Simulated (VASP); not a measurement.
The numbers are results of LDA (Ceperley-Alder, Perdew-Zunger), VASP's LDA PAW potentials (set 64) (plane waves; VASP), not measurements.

The input files of a VASP run:

**KPOINTS**
```
Automatic mesh
0
Gamma
6 6 6
0 0 0
```

INCAR:
```
EDIFF=1E-6   # SCF stop (eV)
ISIF=3   # ions, shape and volume
LASPH=.TRUE.   # aspherical one-centre terms
IBRION=2   # conjugate gradients
SYSTEM=TlBr
LREAL=.FALSE.   # projection in real space or not
ISMEAR=0   # Gaussian
EDIFFG=-0.01
NSW=60   # most ionic steps
ALGO=Normal   # blocked Davidson
ENCUT=400   # plane-wave cut-off (eV)
LMAXMIX=4   # l cut-off of mixed one-centre charges
NELM=100
LWAVE=.FALSE.
LCHARG=.FALSE.
PREC=Accurate
SIGMA=0.05   # width (eV)
```

**POSCAR**
```
TlBr
1
    3.8425126900     0.0000000000     0.0000000000
    0.0000000000     3.8425126900     0.0000000000
    0.0000000000     0.0000000000     3.8425126900
Tl Br
1 1
Direct
  0.0000000000   0.0000000000   0.0000000000
  0.5000000000   0.5000000000   0.5000000000
```

POTCAR, in this order: Tl_d Br (LDA.64 set). Program: vasp_std.

Output of the run:

### OUTCAR
```
 ion  position               nearest neighbor table
   1  0.000  0.000  0.000-   2 3.33   2 3.33   2 3.33   2 3.33   2 3.33   2 3.33   2 3.33   2 3.33
  LATTYP: Found a simple cubic cell.
 ALAT       =     3.8425126900
 Subroutine PRICEL returns:
 Original cell was already a primitive cell.
 Subroutine GETGRP returns: Found 48 space group operations
The static configuration has the point symmetry O_h .
The dynamic configuration has the point symmetry O_h .
 Subroutine INISYM returns: Found 48 space group operations
 Subroutine IBZKPT returns following result:
 Found     20 irreducible k-points:

 Following reciprocal coordinates:
            Coordinates               Weight
  0.000000  0.000000  0.000000      1.000000
  0.166667  0.000000  0.000000      6.000000
  0.333333  0.000000  0.000000      6.000000
  0.500000  0.000000  0.000000      3.000000
  0.166667  0.166667  0.000000     12.000000
  0.333333  0.166667  0.000000     24.000000
  0.500000  0.166667  0.000000     12.000000
  0.333333  0.333333  0.000000     12.000000
  0.500000  0.333333  0.000000     12.000000
  0.500000  0.500000  0.000000      3.000000
  0.166667  0.166667  0.166667      8.000000
  0.333333  0.166667  0.166667     24.000000
  0.500000  0.166667  0.166667     12.000000
  0.333333  0.333333  0.166667     24.000000
  0.500000  0.333333  0.166667     24.000000
  0.500000  0.500000  0.166667      6.000000
  0.333333  0.333333  0.333333      8.000000
  0.500000  0.333333  0.333333     12.000000
  0.500000  0.500000  0.333333      6.000000
  0.500000  0.500000  0.500000      1.000000
   k-points           NKPTS =     20   k-points in BZ     NKDIM =     20   number of bands    NBANDS=     14
   number of dos      NEDOS =    301   number of ions     NIONS =      2
   total plane-waves  NPLWV =  21952
   dimension x,y,z NGX =    28 NGY =   28 NGZ =   28
   dimension x,y,z NGXF=    56 NGYF=   56 NGZF=   56
   ions per type =               1   1
   PREC   = accura    normal or accurate (medium, high low for compatibility)
   ISTART =      0    job   : 0-new  1-cont  2-samecut
   ICHARG =      2    charge: 1-file 2-atom 10-const
   ISPIN  =      1    spin polarized calculation?
   LNONCOLLINEAR =      F non collinear calculations
   LSORBIT =      F    spin-orbit coupling
   INIWAV =      1    electr: 0-lowe 1-rand  2-diag
   ENCUT  =  400.0 eV  29.40 Ry    5.42 a.u.   6.27  6.27  6.27*2*pi/ulx,y,z
   NELM   =    100;   NELMIN=  2; NELMDL= -5     # of ELM steps
   EDIFF  = 0.1E-05   stopping-criterion for ELM
   LREAL  =      F    real-space projection
   NLSPLINE    = F    spline interpolate recip. space projectors
   LMAXMIX     =    4 max onsite mixed and CHGCAR
   VOSKOWN=      0    Vosko Wilk Nusair interpolation
   EDIFFG = -.1E-01   stopping-criterion for IOM
   NSW    =     60    number of steps for IOM
   NBLOCK =      1;   KBLOCK =     60    inner block; outer block
   IBRION =      2    ionic relax: 0-MD 1-quasi-New 2-CG
   NFREE  =      1    steps in history (QN), initial steepest desc. (CG)
   ISIF   =      3    stress and relaxation
   ISYM   =      2    0-nonsym 1-usesym 2-fastsym
   TEIN   =    0.0    initial temperature
   TEBEG  =    0.0;   TEEND  =   0.0 temperature during run
   SMASS  =  -3.00    Nose mass-parameter (am)
   PSTRESS=    0.0 pullay stress
   NELECT =      20.0000    total number of electrons
   EFERMI =   0.00;   METHOD = LEGACY
   ISMEAR =     0;   SIGMA  =   0.05  broadening in eV -4-tet -1-fermi 0-gaus
   IALGO  =     38    algorithm
   LDIAG  =      T    sub-space diagonalisation (order eigenvalues)
   IMIX   =      4    mixing-type and parameters
     AMIX     =   0.40;   BMIX     =  1.00
     AMIX_MAG =   1.60;   BMIX_MAG =  1.00
     AMIN     =   0.10
...
```

OSZICAR:
```
       N       E                     dE             d eps       ncg     rms          rms(c)
DAV:   1     0.801935249050E+02    0.80194E+02   -0.88723E+03   600   0.102E+03
DAV:   2    -0.405055556148E+01   -0.84244E+02   -0.81959E+02   728   0.220E+02
DAV:   3    -0.673132535804E+01   -0.26808E+01   -0.26770E+01   608   0.367E+01
DAV:   4    -0.674451381213E+01   -0.13188E-01   -0.13188E-01   674   0.320E+00
DAV:   5    -0.674463705852E+01   -0.12325E-03   -0.12325E-03   620   0.294E-01    0.358E+00
DAV:   6    -0.657546513987E+01    0.16917E+00   -0.30514E-01   616   0.336E+00    0.223E+00
DAV:   7    -0.655721143210E+01    0.18254E-01   -0.85177E-02   584   0.156E+00    0.103E+00
DAV:   8    -0.655551747299E+01    0.16940E-02   -0.10898E-02   590   0.760E-01    0.131E-01
DAV:   9    -0.655533635471E+01    0.18112E-03   -0.77004E-04   644   0.192E-01    0.455E-02
DAV:  10    -0.655535595707E+01   -0.19602E-04   -0.10350E-04   596   0.638E-02    0.134E-02
DAV:  11    -0.655535164445E+01    0.43126E-05   -0.22092E-05   584   0.338E-02    0.527E-03
DAV:  12    -0.655535180824E+01   -0.16379E-06   -0.12630E-06   420   0.805E-03
   1 F= -.65553518E+01 E0= -.65553518E+01  d E =-.655535E+01
```

**OUTCAR**
```
------------------------ aborting loop because EDIFF is reached ----------------------------------------
  FORCE on cell =-STRESS in cart. coord.  units (eV):
  Direction    XX          YY          ZZ          XY          YZ          ZX
  --------------------------------------------------------------------------------------
  Total       -0.0189148     -0.0189148     -0.0189148      0.0000000     -0.0000000     -0.0000000
  in kB       -0.5341537     -0.5341537     -0.5341537      0.0000000     -0.0000000     -0.0000000
  external PRESSURE =      -0.5341537 kB  Pullay stress =       0.0000000 kB
  volume of cell :       56.73
      direct lattice vectors                 reciprocal lattice vectors
     3.842512690  0.000000000  0.000000000     0.260246375  0.000000000  0.000000000
     0.000000000  3.842512690  0.000000000     0.000000000  0.260246375  0.000000000
     0.000000000  0.000000000  3.842512690     0.000000000  0.000000000  0.260246375
  FREE ENERGIE OF THE ION-ELECTRON SYSTEM (eV)
  ---------------------------------------------------
  free  energy   TOTEN  =        -6.5553518082 eV

  energy  without entropy=       -6.5553518082  energy(sigma->0) =       -6.55535181

 reached required accuracy - stopping structural energy minimisation
```
(Selected blocks of OUTCAR.)

The compound is TlBr in the CsCl type structure. It was relaxed first, which changed the volume by -11 %. The start is the result of an earlier pass.
